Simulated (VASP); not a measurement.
Computed with vdW-DF2, VASP's PBE PAW potentials (set 64) (plane waves; VASP 6.6.1).

A VASP calculation is set up with these files.

### INCAR
```
! general
SYSTEM   = Ag2O
PREC     = Accurate
ENCUT    = 520   ! plane-wave cut-off (eV)
LREAL    = .False.
LASPH    = .True.   ! aspherical one-centre terms

! electronic loop
EDIFF    = 1E-6
NELM     = 100
ALGO     = Normal
LMAXMIX  = 4   ! l cut-off of mixed one-centre charges

! smearing
ISMEAR   = 1   ! Methfessel-Paxton
SIGMA    = 0.1   ! width (eV)

! functional
GGA      = ML
LUSE_VDW = .True.
AGGAC    = 0.0
ZAB_VDW  = -1.8867

! ions
IBRION   = 2
NSW      = 60
ISIF     = 3   ! ions, shape and volume
EDIFFG   = -0.02   ! ionic stop

! output
LWAVE    = .False.
LCHARG   = .False.
```

KPOINTS:
```
Automatic
0
gamma
 6 6 6
0 0 0
```

File POSCAR:
```
Ag2O
1
    4.7055778965     0.0000000000     0.0000000000
   -0.0000000000     4.7055778965     0.0000000000
    0.0000000000     0.0000000000     4.7055778965
Ag O
4 2
Direct
  0.7500000000   0.2500000000   0.7500000000
  0.2500000000   0.7500000000   0.7500000000
  0.7500000000   0.7500000000   0.2500000000
  0.2500000000   0.2500000000   0.2500000000
  0.0000000000   0.0000000000   0.0000000000
  0.5000000000   0.5000000000   0.5000000000
```

POTCAR, in this order: Ag O (PBE.64 set). Program: vasp_std.

Output

OUTCAR:
```
 ion  position               nearest neighbor table
   1  0.750  0.250  0.750-   5 2.04   6 2.04   4 3.33   2 3.33   3 3.33   3 3.33   4 3.33   2 3.33
                             3 3.33   3 3.33   2 3.33   4 3.33   4 3.33   2 3.33
   2  0.250  0.750  0.750-   5 2.04   6 2.04   4 3.33   1 3.33   3 3.33   3 3.33   4 3.33   1 3.33
                             4 3.33   4 3.33   1 3.33   3 3.33   3 3.33   1 3.33
   3  0.750  0.750  0.250-   5 2.04   6 2.04   4 3.33   1 3.33   2 3.33   1 3.33   2 3.33   1 3.33
                             4 3.33   1 3.33   2 3.33   4 3.33   2 3.33   4 3.33
   4  0.250  0.250  0.250-   5 2.04   6 2.04   3 3.33   1 3.33   2 3.33   1 3.33   2 3.33   2 3.33
                             3 3.33   2 3.33   1 3.33   3 3.33   1 3.33   3 3.33
   5  0.000  0.000  0.000-   1 2.04   2 2.04   3 2.04   4 2.04
   6  0.500  0.500  0.500-   1 2.04   2 2.04   3 2.04   4 2.04
  LATTYP: Found a simple cubic cell.
 ALAT       =     4.7055778965
 Subroutine PRICEL returns:
 Original cell was already a primitive cell.
 Subroutine GETGRP returns: Found 48 space group operations
The static configuration has the point symmetry T_d .
 The point group associated with its full space group is O_h .
The dynamic configuration has the point symmetry T_d .
 Subroutine INISYM returns: Found 48 space group operations
 Subroutine IBZKPT returns following result:
 Found     20 irreducible k-points:

 Following reciprocal coordinates:
            Coordinates               Weight
  0.000000  0.000000  0.000000      1.000000
  0.166667  0.000000  0.000000      6.000000
  0.333333  0.000000  0.000000      6.000000
  0.500000  0.000000  0.000000      3.000000
  0.166667  0.166667  0.000000     12.000000
  0.333333  0.166667  0.000000     24.000000
  0.500000  0.166667  0.000000     12.000000
  0.333333  0.333333  0.000000     12.000000
  0.500000  0.333333  0.000000     12.000000
  0.500000  0.500000  0.000000      3.000000
  0.166667  0.166667  0.166667      8.000000
  0.333333  0.166667  0.166667     24.000000
  0.500000  0.166667  0.166667     12.000000
  0.333333  0.333333  0.166667     24.000000
  0.500000  0.333333  0.166667     24.000000
  0.500000  0.500000  0.166667      6.000000
  0.333333  0.333333  0.333333      8.000000
  0.500000  0.333333  0.333333     12.000000
  0.500000  0.500000  0.333333      6.000000
  0.500000  0.500000  0.500000      1.000000
   k-points           NKPTS =     20   k-points in BZ     NKDIM =     20   number of bands    NBANDS=     33
   number of dos      NEDOS =    301   number of ions     NIONS =      6
   total plane-waves  NPLWV =  46656
   dimension x,y,z NGX =    36 NGY =   36 NGZ =   36
   dimension x,y,z NGXF=    72 NGYF=   72 NGZF=   72
   ions per type =               4   2
   PREC   = accura    normal or accurate (medium, high low for compatibility)
   ISTART =      0    job   : 0-new  1-cont  2-samecut
   ICHARG =      2    charge: 1-file 2-atom 10-const
   ISPIN  =      1    spin polarized calculation?
   LNONCOLLINEAR =      F non collinear calculations
   LSORBIT =      F    spin-orbit coupling
   INIWAV =      1    electr: 0-lowe 1-rand  2-diag
   ENCUT  =  520.0 eV  38.22 Ry    6.18 a.u.   8.75  8.75  8.75*2*pi/ulx,y,z
   NELM   =    100;   NELMIN=  2; NELMDL= -5     # of ELM steps
   EDIFF  = 0.1E-05   stopping-criterion for ELM
   LREAL  =      F    real-space projection
   NLSPLINE    = F    spline interpolate recip. space projectors
   LMAXMIX     =    4 max onsite mixed and CHGCAR
   VOSKOWN=      0    Vosko Wilk Nusair interpolation
   EDIFFG = -.2E-01   stopping-criterion for IOM
   NSW    =     60    number of steps for IOM
   NBLOCK =      1;   KBLOCK =     60    inner block; outer block
   IBRION =      2    ionic relax: 0-MD 1-quasi-New 2-CG
   NFREE  =      1    steps in history (QN), initial steepest desc. (CG)
   ISIF   =      3    stress and relaxation
   ISYM   =      2    0-nonsym 1-usesym 2-fastsym
   TEIN   =    0.0    initial temperature
   TEBEG  =    0.0;   TEEND  =   0.0 temperature during run
   SMASS  =  -3.00    Nose mass-parameter (am)
...
```

### OSZICAR
```
       N       E                     dE             d eps       ncg     rms          rms(c)
DAV:   1     0.414113467658E+03    0.41411E+03   -0.29193E+04  1320   0.164E+03
DAV:   2     0.134745394490E+02   -0.40064E+03   -0.38778E+03  1451   0.369E+02
DAV:   3    -0.103237439826E+02   -0.23798E+02   -0.23555E+02  1517   0.884E+01
DAV:   4    -0.106412167340E+02   -0.31747E+00   -0.31670E+00  1431   0.107E+01
DAV:   5    -0.106444295354E+02   -0.32128E-02   -0.32117E-02  1548   0.105E+00    0.230E+01
DAV:   6    -0.560849974956E+01    0.50359E+01   -0.33583E+01  1637   0.411E+01    0.125E+01
DAV:   7    -0.525233891480E+01    0.35616E+00   -0.30968E+00  1445   0.145E+01    0.920E+00
DAV:   8    -0.540466289368E+01   -0.15232E+00   -0.19658E+00  1413   0.761E+00    0.435E+00
DAV:   9    -0.524432966464E+01    0.16033E+00   -0.53142E-01  1590   0.454E+00    0.895E-01
DAV:  10    -0.524471226690E+01   -0.38260E-03   -0.43209E-02  1354   0.128E+00    0.283E-01
DAV:  11    -0.524472454717E+01   -0.12280E-04   -0.17969E-03  1610   0.253E-01    0.163E-01
DAV:  12    -0.524479528547E+01   -0.70738E-04   -0.31833E-04  1534   0.173E-01    0.408E-02
DAV:  13    -0.524477273594E+01    0.22550E-04   -0.52578E-05  1667   0.725E-02    0.141E-02
DAV:  14    -0.524477319047E+01   -0.45452E-06   -0.12237E-05  1349   0.282E-02    0.841E-03
DAV:  15    -0.524477294999E+01    0.24048E-06   -0.11914E-06   809   0.110E-02
   1 F= -.52447729E+01 E0= -.52449966E+01  d E =-.524477E+01
       N       E                     dE             d eps       ncg     rms          rms(c)
DAV:   1    -0.327962924418E+02   -0.27552E+02   -0.49176E+02  1341   0.178E+02    0.486E+01
DAV:   2    -0.784089483092E+01    0.24955E+02   -0.11414E+02  1444   0.600E+01    0.195E+01
DAV:   3    -0.607428405977E+01    0.17666E+01   -0.94558E+00  1699   0.240E+01    0.163E+01
DAV:   4    -0.589831299217E+01    0.17597E+00   -0.15095E+00  1580   0.691E+00    0.116E+01
DAV:   5    -0.577820542401E+01    0.12011E+00   -0.33761E-01  1338   0.343E+00    0.180E+00
DAV:   6    -0.574201580245E+01    0.36190E-01   -0.15126E-01  1615   0.245E+00    0.352E-01
DAV:   7    -0.574345557899E+01   -0.14398E-02   -0.11317E-02  1354   0.689E-01    0.129E-01
DAV:   8    -0.574351509995E+01   -0.59521E-04   -0.20544E-04  1595   0.950E-02    0.582E-02
DAV:   9    -0.574354435269E+01   -0.29253E-04   -0.13228E-04  1423   0.762E-02    0.337E-02
DAV:  10    -0.574353426611E+01    0.10087E-04   -0.28573E-05  1726   0.509E-02    0.667E-03
DAV:  11    -0.574353534394E+01   -0.10778E-05   -0.11671E-05  1331   0.176E-02    0.512E-03
DAV:  12    -0.574353500667E+01    0.33728E-06   -0.36066E-07   666   0.517E-03
   2 F= -.57435350E+01 E0= -.57437285E+01  d E =-.498762E+00
       N       E                     dE             d eps       ncg     rms          rms(c)
DAV:   1    -0.818182695283E+01   -0.24383E+01   -0.38347E+01  1514   0.467E+01    0.107E+01
DAV:   2    -0.587806802647E+01    0.23038E+01   -0.12784E+01  1535   0.229E+01    0.365E+00
DAV:   3    -0.582144485454E+01    0.56623E-01   -0.32303E-01  1574   0.382E+00    0.206E+00
DAV:   4    -0.581109107118E+01    0.10354E-01   -0.35961E-02  1508   0.136E+00    0.112E+00
DAV:   5    -0.580630538030E+01    0.47857E-02   -0.80805E-03  1390   0.668E-01    0.111E-01
DAV:   6    -0.580621965643E+01    0.85724E-04   -0.19334E-03  1525   0.259E-01    0.435E-02
DAV:   7    -0.580623599677E+01   -0.16340E-04   -0.77280E-05  1406   0.526E-02    0.140E-02
DAV:   8    -0.580623598053E+01    0.16237E-07   -0.66323E-06  1356   0.176E-02
   3 F= -.58062360E+01 E0= -.58064056E+01  d E =-.561463E+00
```

### OUTCAR
```
------------------------ aborting loop because EDIFF is reached ----------------------------------------
  FORCE on cell =-STRESS in cart. coord.  units (eV):
  Direction    XX          YY          ZZ          XY          YZ          ZX
  --------------------------------------------------------------------------------------
  Total        0.0697980      0.0697980      0.0697980      0.0000000      0.0000000      0.0000000
  in kB        0.9312820      0.9312820      0.9312820      0.0000000      0.0000000      0.0000000
  external PRESSURE =       0.9312820 kB  Pullay stress =       0.0000000 kB
  volume of cell :      120.08
      direct lattice vectors                 reciprocal lattice vectors
     4.933525823  0.000000000  0.000000000     0.202694794  0.000000000  0.000000000
    -0.000000000  4.933525823  0.000000000    -0.000000000  0.202694794  0.000000000
     0.000000000 -0.000000000  4.933525823    -0.000000000 -0.000000000  0.202694794
  FREE ENERGIE OF THE ION-ELECTRON SYSTEM (eV)
  ---------------------------------------------------
  free  energy   TOTEN  =        -5.8062359805 eV

  energy  without entropy=       -5.8067447911  energy(sigma->0) =       -5.80640558

 reached required accuracy - stopping structural energy minimisation
```
(Selected blocks of OUTCAR.)

### CONTCAR
```
Ag2O
   1.00000000000000
     4.9335258227906591    0.0000000000000000    0.0000000000000000
    -0.0000000000000000    4.9335258227906591    0.0000000000000000
     0.0000000000000000   -0.0000000000000000    4.9335258227906591
  Ag              O
     4     2
Direct
     0.7500000000000000    0.2500000000000000    0.7500000000000000
     0.2500000000000000    0.7500000000000000    0.7500000000000000
     0.7500000000000000    0.7500000000000000    0.2500000000000000
     0.2500000000000000    0.2500000000000000    0.2500000000000000
     0.0000000000000000    0.0000000000000000    0.0000000000000000
     0.5000000000000000    0.5000000000000000    0.5000000000000000
```

Energy and stress use the plane-wave basis of the starting cell.

The compound is Ag2O in the cuprite structure. This run relaxes it. Symmetry was kept, so distortions that lower it aren't found. The start is the result of an earlier pass.
